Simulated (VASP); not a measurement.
Calculation: PBE GGA, VASP's PBE PAW potentials (set 64) (plane waves; VASP).

The input files of a VASP run:

### KPOINTS
```
Automatic mesh
0
Gamma
9 9 9
0 0 0
```

### INCAR
```
SYSTEM = SiC
PREC = Accurate; ENCUT = 520; LREAL = .False.
LASPH = .True.
EDIFF = 1E-6; NELM = 100; ALGO = Normal
ISMEAR = 0; SIGMA = 0.05
GGA = PE
ISIF = 2
LWAVE = .False.; LCHARG = .False.
```

### POSCAR
```
SiC
1
    0.0000000000     2.2374520000     2.1846290000
    2.1243160000     0.0000000000     2.1846290000
    2.1243160000     2.2374520000     0.0000000000
Si C
1 1
Direct
  0.0000000000   0.0000000000   0.0000000000
  0.2389960000   0.2610040000   0.2610040000
```

POTCAR, in this order: Si C (PBE.64 set). Program: vasp_std.

Task: Estimate the energy per atom (σ→0), pressure.

Result: 
| Property | Result |
|---|---|
| energy per atom (σ→0) | -7.508 eV/atom |
| pressure | 2.49 GPa |

### OSZICAR
```
...
DAV:   6    -0.150758927004E+02    0.17903E+01   -0.76380E+00  3504   0.157E+01    0.386E+00
DAV:   7    -0.150234418708E+02    0.52451E-01   -0.33861E-01  5392   0.415E+00    0.177E+00
DAV:   8    -0.150156798274E+02    0.77620E-02   -0.18851E-02  3336   0.126E+00    0.164E-01
DAV:   9    -0.150159630847E+02   -0.28326E-03   -0.82480E-04  5336   0.247E-01    0.105E-01
DAV:  10    -0.150160721064E+02   -0.10902E-03   -0.20962E-04  4528   0.115E-01    0.224E-02
DAV:  11    -0.150160730955E+02   -0.98909E-06   -0.39808E-05  4272   0.393E-02    0.564E-03
DAV:  12    -0.150160732963E+02   -0.20077E-06   -0.14475E-06  2968   0.972E-03
   1 F= -.15016073E+02 E0= -.15016073E+02  d E =-.139988E-10
```

The compound is SiC in a distorted zinc blende structure. The cell is strained away from cubic and was not relaxed at this level, and atoms are displaced from their ideal sites.
